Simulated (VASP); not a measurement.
# Sc7VN8 (Fm-3m) in VASP: further runs, part 2 of 2

VASP 6.6.1. Earlier steps stand in the parts before.

## (3) Relaxation of cell and atoms, PBE, collinear spin, ferromagnetic start

This run uses another cell than the first one, of 11.09 Å³/atom, 1.041 times its volume.

INCAR

```
ALGO = Normal
AMIX = 0.2
AMIX_MAG = 0.8
BMIX = 1E-4
BMIX_MAG = 1E-4
EDIFF = 1E-7
EDIFFG = -0.005
ENCUT = 600
GGA = PE
IBRION = 2
ISIF = 3
ISMEAR = 1
ISPIN = 2
KPAR = 8
LASPH = True
LCHARG = False
LMAXMIX = 4
LORBIT = 11
LREAL = False
LWAVE = False
MAGMOM = 2 0 0 0 0 0 0 0 0 0 0 0 0 0 0 0
NELM = 150
NSW = 90
PREC = Accurate
SIGMA = 0.1
```

KPOINTS

```
k-points
0
Gamma
  8 8 8
```

POSCAR

```
Sc7VN8                                  
1.0
   -4.4602610062      4.4602610062      0.0000000000
   -4.4602610062      0.0000000000      4.4602610062
    0.0000000000      4.4602610062      4.4602610062
  V               Sc              N             
     1     7     8
Direct
     0.0000000000000000    0.0000000000000000    0.0000000000000000
     0.5000000000000000    0.0000000000000000    0.0000000000000000
     0.0000000000000000    0.5000000000000000    0.0000000000000000
     0.0000000000000000    0.0000000000000000    0.5000000000000000
     0.5000000000000000    0.5000000000000000    0.0000000000000000
     0.5000000000000000    0.0000000000000000    0.5000000000000000
     0.0000000000000000    0.5000000000000000    0.5000000000000000
     0.5000000000000000    0.5000000000000000    0.5000000000000000
     0.7500000000000000    0.7500000000000000    0.7500000000000000
     0.2433446892688722    0.7566553107311277    0.7566553107311277
     0.7566553107311277    0.2433446892688722    0.7566553107311277
     0.7566553107311277    0.7566553107311277    0.2433446892688722
     0.2433446892688722    0.2433446892688722    0.7566553107311277
     0.2433446892688722    0.7566553107311277    0.2433446892688722
     0.7566553107311277    0.2433446892688722    0.2433446892688722
     0.2500000000000000    0.2500000000000000    0.2500000000000000
```

Potentials or basis: VASP PAW PBE potentials, release 64 (V_sv, Sc_sv, N).

Command:

```sh
cat potpaw_PBE.64/V_sv/POTCAR potpaw_PBE.64/Sc_sv/POTCAR potpaw_PBE.64/N/POTCAR > POTCAR
mpirun -np 8 vasp_std > vasp.out
```

OUTCAR:

```text
AMIX = 0.2
   AMIX_MAG = 0.8
   EDIFF = 1E-7
   EDIFFG = -0.005
   ENCUT = 600
   GGA = PE
   IBRION = 2
   ISIF = 3
   ISMEAR = 1
   ISPIN = 2
   LASPH = True
   LORBIT = 11
   LREAL = False
   NELM = 150
   NSW = 90
   PREC = Accurate

 ion  position               nearest neighbor table
   1  0.000  0.000  0.000-  10 2.17  11 2.17  12 2.17  13 2.17  14 2.17  15 2.17   2 3.15   3 3.15
                             4 3.15   4 3.15   6 3.15   7 3.15   3 3.15   5 3.15   7 3.15   2 3.15
   2  0.500  0.000  0.000-   9 2.23  16 2.23  12 2.23  13 2.23  14 2.23  11 2.23   1 3.15   5 3.15
                             6 3.15   4 3.15   6 3.15   8 3.15   3 3.15   5 3.15   8 3.15   1 3.15
   3  0.000  0.500  0.000-   9 2.23  16 2.23  12 2.23  13 2.23  15 2.23  10 2.23   1 3.15   5 3.15
                             7 3.15   4 3.15   7 3.15   8 3.15   1 3.15   2 3.15   4 3.15   2 3.15
   4  0.000  0.000  0.500-   9 2.23  16 2.23  11 2.23  14 2.23  15 2.23  10 2.23   1 3.15   6 3.15
                             7 3.15   1 3.15   2 3.15   3 3.15   3 3.15   7 3.15   8 3.15   2 3.15
   5  0.500  0.500  0.000-   9 2.23  16 2.23  11 2.23  14 2.23  15 2.23  10 2.23   2 3.15   3 3.15
                             8 3.15   6 3.15   7 3.15   8 3.15   1 3.15   2 3.15   6 3.15   1 3.15
   6  0.500  0.000  0.500-   9 2.23  16 2.23  12 2.23  13 2.23  15 2.23  10 2.23   2 3.15   4 3.15
                             8 3.15   1 3.15   2 3.15   5 3.15   5 3.15   7 3.15   8 3.15   1 3.15
   7  0.000  0.500  0.500-   9 2.23  16 2.23  12 2.23  13 2.23  14 2.23  11 2.23   3 3.15   4 3.15
                             8 3.15   1 3.15   3 3.15   5 3.15   1 3.15   4 3.15   6 3.15   5 3.15
   8  0.500  0.500  0.500-  10 2.29  11 2.29  12 2.29  13 2.29  14 2.29  15 2.29   5 3.15   6 3.15
                             7 3.15   2 3.15   3 3.15   5 3.15   2 3.15   4 3.15   6 3.15   3 3.15
   9  0.750  0.750  0.750-   2 2.23   3 2.23   4 2.23   5 2.23   6 2.23   7 2.23
  10  0.243  0.757  0.757-   1 2.17   3 2.23   4 2.23   5 2.23   6 2.23   8 2.29
  11  0.757  0.243  0.757-   1 2.17   2 2.23   4 2.23   5 2.23   7 2.23   8 2.29
  12  0.757  0.757  0.243-   1 2.17   2 2.23   3 2.23   6 2.23   7 2.23   8 2.29
  13  0.243  0.243  0.757-   1 2.17   2 2.23   3 2.23   6 2.23   7 2.23   8 2.29
  14  0.243  0.757  0.243-   1 2.17   2 2.23   4 2.23   5 2.23   7 2.23   8 2.29
  15  0.757  0.243  0.243-   1 2.17   3 2.23   4 2.23   5 2.23   6 2.23   8 2.29
  16  0.250  0.250  0.250-   2 2.23   3 2.23   4 2.23   5 2.23   6 2.23   7 2.23

  LATTYP: Found a face centered cubic cell.
 ALAT       =     8.9205220124

  Lattice vectors:

 A1 = (  -4.4602610062,   4.4602610062,   0.0000000000)
 A2 = (  -4.4602610062,   0.0000000000,   4.4602610062)
 A3 = (   0.0000000000,   4.4602610062,   4.4602610062)

Analysis of symmetry for initial positions (statically):
=====================================================================
 Subroutine PRICEL returns:
 Original cell was already a primitive cell.

 Routine SETGRP: Setting up the symmetry group for a
 face centered cubic supercell.

 Subroutine GETGRP returns: Found 48 space group operations
 (whereof 48 operations were pure point group operations)
 out of a pool of 48 trial point group operations.

The static configuration has the point symmetry O_h .

Analysis of symmetry for dynamics (positions and initial velocities):
=====================================================================
 Subroutine PRICEL returns:
 Original cell was already a primitive cell.

 Routine SETGRP: Setting up the symmetry group for a
 face centered cubic supercell.

 Subroutine GETGRP returns: Found 48 space group operations
 (whereof 48 operations were pure point group operations)
 out of a pool of 48 trial point group operations.

The dynamic configuration has the point symmetry O_h .
[... 164 lines left out ...]
  Thomas-Fermi vector in A             =   2.590380
   LORBIT       =     11    0 simple, 1 ext, 2 COOP (PROOUT), +10 PAW based schemes
   GGA     = PE    functional components
   LHFCALC =     F    Hartree Fock is set to
   AEXX    =    0.0000 exact exchange contribution
   IVDW    =     0    specifies the selected vdW correction
   LEPSILON=     F    determine dielectric tensor
   LRPA    =     F    only Hartree local field effects (RPA)
 conjugate gradient relaxation of ions
 spin polarized calculation
 Methfessel and Paxton  Order N= 1 SIGMA  =   0.10
  energy-cutoff  :      600.00
  volume of cell :      177.46
 maximum number of plane-waves:      5961
   NGX = 25   NGY = 25   NGZ = 25

 number of electron     130.0000023 magnetization       1.0073958

 Free energy of the ion-electron system (eV)
  ---------------------------------------------------
  ext. energy  EPLUGINS =         0.00000000
  ---------------------------------------------------
  free energy    TOTEN  =      -147.97066659 eV

  energy without entropy =     -147.96755661  energy(sigma->0) =     -147.96962993

 E-fermi :   6.7485     XC(G=0): -12.0868

 val. band max:        6.7458322893   @ k =   0.3750   0.1250   0.0000
 cond. band min:       6.7549957365   @ k =   0.3750   0.1250   0.0000
 fundamental gap:      0.0091634472
 Fermi energy:         6.7484871741

 spin component 1

 k-point     1 :       0.0000    0.0000    0.0000
  band No.  band energies     occupation
      1     -58.8987      1.00000
      2     -42.4055      1.00000
      3     -41.9969      1.00000
      4     -41.9293      1.00000
      5     -41.9293      1.00000
      6     -41.9293      1.00000
[... 1909 lines left out ...]
     76       9.7461      0.00000
     77       9.8017      0.00000

 [... further k-points ...]

 spin component 2

 k-point     1 :       0.0000    0.0000    0.0000
  band No.  band energies     occupation
      1     -57.9997      1.00000
      2     -42.3962      1.00000
      3     -41.9939      1.00000
      4     -41.9263      1.00000
      5     -41.9263      1.00000
      6     -41.9263      1.00000
[... 1909 lines left out ...]
     76       9.8395      0.00000
     77       9.8436      0.00000

 [... further k-points ...]

 [bands above 77 left out]

------------------------ aborting loop because EDIFF is reached ----------------------------------------

  FORCE on cell =-STRESS in cart. coord.  units (eV):
  Direction    XX          YY          ZZ          XY          YZ          ZX
  --------------------------------------------------------------------------------------
  -------------------------------------------------------------------------------------
  Total       -0.0265725     -0.0265725     -0.0265725     -0.0000000      0.0000000      0.0000000
  in kB       -0.2399006     -0.2399006     -0.2399006     -0.0000000      0.0000000      0.0000000
  external PRESSURE =      -0.2399006 kB  Pullay stress =       0.0000000 kB

 VOLUME and BASIS-vectors are now :
 -----------------------------------------------------------------------------
  energy-cutoff  :      600.00
  volume of cell :      177.46
      direct lattice vectors                 reciprocal lattice vectors
    -4.460261006  4.460261006  0.000000000    -0.112101063  0.112101063 -0.112101063
    -4.460261006  0.000000000  4.460261006    -0.112101063 -0.112101063  0.112101063
     0.000000000  4.460261006  4.460261006     0.112101063  0.112101063  0.112101063

 POSITION                                       TOTAL-FORCE (eV/Angst)
 -----------------------------------------------------------------------------------
      0.00000      0.00000      0.00000         0.000000     -0.000000     -0.000000
     -2.23013      2.23013      0.00000         0.000000     -0.000000      0.000000
     -2.23013      0.00000      2.23013         0.000000     -0.000000      0.000000
      0.00000      2.23013      2.23013        -0.000000     -0.000000      0.000000
     -4.46026      2.23013      2.23013        -0.000000     -0.000000     -0.000000
     -2.23013      4.46026      2.23013        -0.000000     -0.000000      0.000000
[... 8 lines left out ...]
     -4.46026      4.46026      2.17076         0.000000     -0.000000      0.001215
     -2.23013      2.23013      2.23013        -0.000000     -0.000000      0.000000
 -----------------------------------------------------------------------------------
    total drift:                               -0.000000     -0.000000      0.000000

  FREE ENERGIE OF THE ION-ELECTRON SYSTEM (eV)
  ---------------------------------------------------
  free  energy   TOTEN  =      -147.9706665884 eV

  energy  without entropy=     -147.9675566101  energy(sigma->0) =     -147.96962993

 reached required accuracy - stopping structural energy minimisation

 total charge

# of ion       s       p       d       tot
------------------------------------------
    1        2.222   6.226   2.883  11.331
    2        2.213   6.267   1.173   9.652
    3        2.213   6.267   1.173   9.652
    4        2.213   6.267   1.173   9.652
    5        2.213   6.267   1.173   9.652
    6        2.213   6.267   1.173   9.652
[... 8 lines left out ...]
   15        1.244   2.445   0.000   3.689
   16        1.244   2.470   0.000   3.714
--------------------------------------------------
tot         27.643  69.658  11.057 108.357

 magnetization (x)

# of ion       s       p       d       tot
------------------------------------------
    1        0.008   0.009   0.850   0.867
    2        0.001  -0.000   0.004   0.004
    3        0.001  -0.000   0.004   0.004
    4        0.001  -0.000   0.004   0.004
    5        0.001  -0.000   0.004   0.004
    6        0.001  -0.000   0.004   0.004
[... 8 lines left out ...]
   15       -0.000  -0.001   0.000  -0.002
   16        0.000   0.002   0.000   0.003
--------------------------------------------------
tot          0.009   0.000   0.890   0.899
```

Wall time 5.8 min (8 MPI ranks of AMD EPYC 9R45 (Zen 5), shared host); peak memory 0.91 GiB.

What came out:

- Free energy: -147.9707 eV
- Pressure after relaxing: 0.0 GPa
- Band gap on the k mesh: none (metal or under the smearing width)
- Net moment: 1.01 μB per cell
- Site moments: V +0.87; Sc +0.00, +0.01; N +0.00, -0.00 μB
- Valence electrons inside the program's atomic spheres: V 11.33; Sc 9.65, 9.55; N 3.71, 3.69

Final structure:
```
V Sc N
1.0
    -4.46026    4.46026    0.00000
    -4.46026    0.00000    4.46026
     0.00000    4.46026    4.46026
V Sc N
1 7 8
Direct
  0.00000 0.00000 0.00000
  0.50000 0.00000 0.00000
  0.00000 0.50000 0.00000
  0.00000 0.00000 0.50000
  0.50000 0.50000 0.00000
  0.50000 0.00000 0.50000
  0.00000 0.50000 0.50000
  0.50000 0.50000 0.50000
  0.75000 0.75000 0.75000
  0.24334 0.75666 0.75666
  0.75666 0.24334 0.75666
  0.75666 0.75666 0.24334
  0.24334 0.24334 0.75666
  0.24334 0.75666 0.24334
  0.75666 0.24334 0.24334
  0.25000 0.25000 0.25000
```

Levels at points of the mesh, in eV from the Fermi level:
Spin up:
```tsv
k point	band 63	band 64	band 65	band 66	band 67	band 68
(0.00, 0.00, 0.00)	-1.32	-1.32	-0.76	-0.76	-0.76	0.73
(0.50, 0.00, 0.00)	-2.41	-2.41	-0.10	0.07	0.07	1.55
(0.50, 0.50, 0.00)	-1.67	-1.67	-0.85	0.37	0.47	0.47
```
Spin down:
```
           k point  band 62  band 63  band 64  band 65  band 66  band 67
(0.00, 0.00, 0.00)    -1.01    -1.01    -1.01    -0.76    -0.76    -0.76
(0.50, 0.00, 0.00)    -2.53    -2.40    -2.40     0.63     0.82     0.82
(0.50, 0.50, 0.00)    -1.76    -1.62    -1.62    -0.32     0.37     1.26
```

Caveat: the relaxation stopped at its first step, so nothing moved. With open d or f shells a metallic result of PBE can be an artefact of self-interaction; +U or a hybrid may open a gap.
